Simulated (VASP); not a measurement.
```
Ho
1.0
    1.75617    -3.17305     0.00000
    1.75617     3.17305     0.00000
    0.00000     0.00000     5.75338
Ho
2
Direct
  0.33333   0.66667   0.25000
  0.69194   0.35860   0.75000
```

The base run (VASP): PBE GGA, plane waves, VASP's PBE PAW potentials (set 64). Settings: 400 eV cut-off, 11×11×6 Γ-centred mesh, first-order Methfessel-Paxton smearing of 0.10 eV, potentials Ho_3.

The 4f electrons are frozen in the core of the lanthanide potential, so the 4f levels and their magnetism are missing.

One setting is varied; ΔE counts from the base run. The base run took about 60 core-seconds. Costs are core time on shared hosts, one run each; read them as rough ratios.

Pressures at a finite cut-off, here 400 eV, hold a Pulay part, which wasn't tested here.

| setting | cost over the base run | electronic steps | ΔE (meV/atom) | pressure (GPa) |
|---|---|---|---|---|
| SYMPREC = 1E-3 | within a factor of 2 | 11 | 0.0 | -0.93 |
| ISYM = 1 | within a factor of 2 | 11 | 0.0 | -0.93 |
| base run | reference | 11 | 0.0 | -0.93 |
| ISYM = 0 | within a factor of 2 | 11 | 0.0 | -0.93 |
| ISYM = -1 | about 3 times | 11 | 0.0 | -0.93 |

Left out are runs that failed, have no time on record or changed the cell.

The compound is Ho in the hcp structure. The cell was not relaxed at this level, it is distorted from the ideal structure.
